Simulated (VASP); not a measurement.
Here is the system, a hypothetical cubic PdSn3 of the Cu3Au type:

```xyz
4
Lattice="4.5146 0.0000 0.0000 0.0000 4.5146 0.0000 0.0000 0.0000 4.5146" Properties=species:S:1:pos:R:3 pbc="T T T"
Pd     0.0000     0.0000     0.0000
Sn     0.0000     2.2573     2.2573
Sn     2.2573     0.0000     2.2573
Sn     2.2573     2.2573     0.0000
```

These are r2SCAN meta-GGA, VASP's PBE PAW potentials (set 64) (plane waves; VASP) values and carry that method's errors. Run with 400 eV cut-off, 8×8×8 Γ-centred mesh, tetrahedra with Blöchl corrections, potentials Pd Sn_d.

The cores are frozen, which limits the accuracy of field gradients.

### Question
Give the principal components of the electric field gradient (V/Å²) and the asymmetry η at each nucleus.

### Answer

```tsv
atom	Vxx	Vyy	Vzz	η
Pd1	0.0	0.0	0.0	-
Sn2	9.3	9.3	-18.5	0.00
Sn3	9.3	9.3	-18.5	0.00
Sn4	9.3	9.3	-18.5	0.00
```

The starting cell comes from an entry of the Crystallography Open Database listed as Sn3Pd (Pm-3m), whose lattice parameter of 3.976 Å fits Pd3Sn instead, so the two elements are most likely swapped there. Relaxing it as PdSn3 changed the volume by +46 %, and the field gradients are those of this hypothetical crystal.
